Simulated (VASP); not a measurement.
Method: optB86b-vdW, VASP's PBE PAW potentials (set 64) (plane waves; VASP).

VASP ran on this input.

**POSCAR**
```
Ge
1
    0.0000000000     2.8548450146     2.8548450146
    2.8548450146     0.0000000000     2.8548450146
    2.8548450146     2.8548450146    -0.0000000000
Ge
2
Direct
  0.0000000000   0.0000000000   0.0000000000
  0.2500000000   0.2500000000   0.2500000000
```

INCAR:
```
SYSTEM=Ge
PREC=Accurate; ENCUT=520; LREAL=F
LASPH=T; ICHARG=11
EDIFF=1E-7; NELM=100; ALGO=Normal
LMAXMIX=4
ISMEAR=0; SIGMA=0.05
GGA=MK; LUSE_VDW=T; AGGAC=0.0
PARAM1=0.1234; PARAM2=1.0
LWAVE=F; LCHARG=F; LORBIT=11
```

File KPOINTS:
```
k-points along high-symmetry lines
15
Line-mode
Reciprocal
  0.000000   0.000000   0.000000 ! GAMMA
  0.500000   0.000000   0.500000 ! X

  0.500000   0.000000   0.500000 ! X
  0.625000   0.250000   0.625000 ! U

  0.375000   0.375000   0.750000 ! K
  0.000000   0.000000   0.000000 ! GAMMA

  0.000000   0.000000   0.000000 ! GAMMA
  0.500000   0.500000   0.500000 ! L

  0.500000   0.500000   0.500000 ! L
  0.500000   0.250000   0.750000 ! W

  0.500000   0.250000   0.750000 ! W
  0.500000   0.000000   0.500000 ! X
```

POTCAR, in this order: Ge_d (PBE.64 set). Program: vasp_std. Read from the step before: CHGCAR.

Output of the run:

### OSZICAR
```
       N       E                     dE             d eps       ncg     rms          rms(c)
DAV:   1     0.170473691415E+03    0.17047E+03   -0.15439E+04  3290   0.419E+03
DAV:   2     0.202376809421E+02   -0.15024E+03   -0.14817E+03  3288   0.535E+02
DAV:   3     0.258124626735E-01   -0.20212E+02   -0.19861E+02  3586   0.146E+02
DAV:   4    -0.656613019107E+00   -0.68243E+00   -0.67385E+00  3626   0.300E+01
DAV:   5    -0.669337732839E+00   -0.12725E-01   -0.12701E-01  3632   0.419E+00
DAV:   6    -0.669725802534E+00   -0.38807E-03   -0.38801E-03  3682   0.654E-01
DAV:   7    -0.669742872968E+00   -0.17070E-04   -0.17070E-04  4074   0.129E-01
DAV:   8    -0.669743404703E+00   -0.53174E-06   -0.53201E-06  3682   0.186E-02
DAV:   9    -0.669743433909E+00   -0.29207E-07   -0.29217E-07  2912   0.394E-03
   1 F= -.66974343E+00 E0= -.66807601E+00  d E =-.333484E-02
```

File OUTCAR:
```
 val. band max:        4.6198801456   @ k =   0.0000   0.0000   0.0000

 cond. band min:       4.6847387685   @ k =   0.5000   0.5000   0.5000



 k-point     1 :       0.0000    0.0000    0.0000
  band No.  band energies     occupation
      1     -20.1940      2.00000
      2     -20.1940      2.00000
      3     -20.1940      2.00000
      4     -20.1594      2.00000
      5     -20.1594      2.00000
      6     -19.9638      2.00000
      7     -19.9638      2.00000
      8     -19.9638      2.00000
      9     -19.9525      2.00000
     10     -19.9525      2.00000
     11      -7.9606      2.00000
     12       4.3193      2.00000
     13       4.6199      1.36215
     14       4.6199      1.36215
     15       4.6199      1.36209
     16       7.1442      0.00000
     17       7.1442      0.00000
     18       7.1442      0.00000

 k-point     2 :       0.0357    0.0000    0.0357
  band No.  band energies     occupation
      1     -20.1950      2.00000
      2     -20.1944      2.00000
      3     -20.1944      2.00000
      4     -20.1587      2.00000
      5     -20.1572      2.00000
      6     -19.9689      2.00000
      7     -19.9631      2.00000
      8     -19.9631      2.00000
      9     -19.9531      2.00000
     10     -19.9489      2.00000
     11      -7.9404      2.00000
     12       3.7820      2.00000
     13       4.5214      1.99887
     14       4.5214      1.99887
     15       5.1502      0.00000
     16       7.0771      0.00000
     17       7.2683      0.00000
     18       7.2683      0.00000

 k-point     3 :       0.0714    0.0000    0.0714
  band No.  band energies     occupation
      1     -20.1972      2.00000
      2     -20.1958      2.00000
      3     -20.1958      2.00000
      4     -20.1567      2.00000
      5     -20.1512      2.00000
      6     -19.9785      2.00000
      7     -19.9611      2.00000
      8     -19.9611      2.00000
      9     -19.9550      2.00000
     10     -19.9438      2.00000
...
```

The density is held fixed in this step, so its total energy and stress have no physical meaning.

The crystal is Ge in the diamond structure. It was relaxed first. The band edges printed at the top of OUTCAR suggest a small gap, but there is none: the 28 electrons fill 14 bands, and band 15 touches bands 13 and 14 at Γ. Real Ge is a semiconductor, so this level, run here without spin–orbit coupling, misses its gap.
